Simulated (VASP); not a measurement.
Input:

```
CELL_PARAMETERS angstrom
      3.63577     0.00000     0.00000
      0.00000     3.63577     0.00000
      0.00000     0.00000     3.63577
ATOMIC_POSITIONS crystal
  Ga 0.00000 0.00000 0.00000
  Fe 0.00000 0.50000 0.50000
  Fe 0.50000 0.00000 0.50000
  Fe 0.50000 0.50000 0.00000
```

These are r2SCAN meta-GGA, VASP's PBE PAW potentials (set 64) (plane waves; VASP) values and carry that method's errors. Numerical set-up: 480 eV cut-off, 8×8×8 Γ-centred mesh, first-order Methfessel-Paxton smearing of 0.10 eV, potentials Ga_d Fe.

Energy and stress use the plane-wave basis of the starting cell. The run has a spin-polarised start.

Q: The ions, cell shape and volume at an external pressure of 20.0 GPa are relaxed. What does this cell relax into?

A: 
```
CELL_PARAMETERS angstrom
      3.53334     0.00000     0.00000
      0.00000     3.53334     0.00000
      0.00000     0.00000     3.53334
ATOMIC_POSITIONS crystal
  Ga 0.00000 0.00000 0.00000
  Fe 0.00000 0.50000 0.50000
  Fe 0.50000 0.00000 0.50000
  Fe 0.50000 0.50000 0.00000
```
Space group Pm-3m (221), at a tolerance of 0.03 Å. The cell ends with 7.10 μB, on the sites -0.21 2.47 2.47 2.47 μB.

Q: How do energy and volume change from the first to the last step?

A: The energy (σ→0) changes by +58.2 meV/atom and the volume by -8.2 %, in 4 ionic steps.

```tsv
step	E(σ→0) (eV)	max force (eV/Å)	pressure (GPa)	volume (Å³)
1	-55.0570	0.000	0.65	48.06
2	-53.4406	0.000	66.39	38.66
3	-54.8376	0.000	19.22	44.22
4	-54.8241	0.000	19.87	44.11
```

The structure comes from a computed database's GaFe3 entry (Pm-3m); how it stands against other phases isn't given here. This run relaxes it under an external pressure of 20 GPa. Symmetry was kept, so distortions that lower it aren't found.
